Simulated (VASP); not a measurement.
Data:

```cif
data_N4Zr4
_chemical_formula_sum 'Zr4 N4'
_space_group_name_H-M_alt 'Fm-3m'
_space_group_IT_number 225
_space_group_name_Hall '-F 4 2 3'
_cell_length_a 4.61435
_cell_length_b 4.61435
_cell_length_c 4.61435
_cell_angle_alpha 90.000
_cell_angle_beta 90.000
_cell_angle_gamma 90.000
loop_
_atom_site_label
_atom_site_type_symbol
_atom_site_symmetry_multiplicity
_atom_site_Wyckoff_symbol
_atom_site_fract_x
_atom_site_fract_y
_atom_site_fract_z
_atom_site_occupancy
Zr1 Zr 4 a 0.00000 0.00000 0.00000 1
N1 N 4 b 0.50000 0.50000 0.50000 1
```
(The calculation used a cell of 2 atoms; values per cell refer to that cell.)

The numbers are results of revPBE GGA, VASP's PBE PAW potentials (set 64) (plane waves; VASP), not measurements. Settings: 520 eV cut-off, 14×14×14 Γ-centred mesh, first-order Methfessel-Paxton smearing of 0.10 eV, potentials Zr_sv N.

Problem. Give the energy at these volumes per atom, relative to the lowest: 11.53, 11.90, 12.27, 12.64, 13.01 Å³.

Solution. 38.0, 9.3, 0.0, 7.4, 28.9 meV/atom. A third-order Birch-Murnaghan fit gives B0 = 240 GPa and B0′ = 4.3.

The compound is ZrN in the rock salt structure. It was relaxed first.
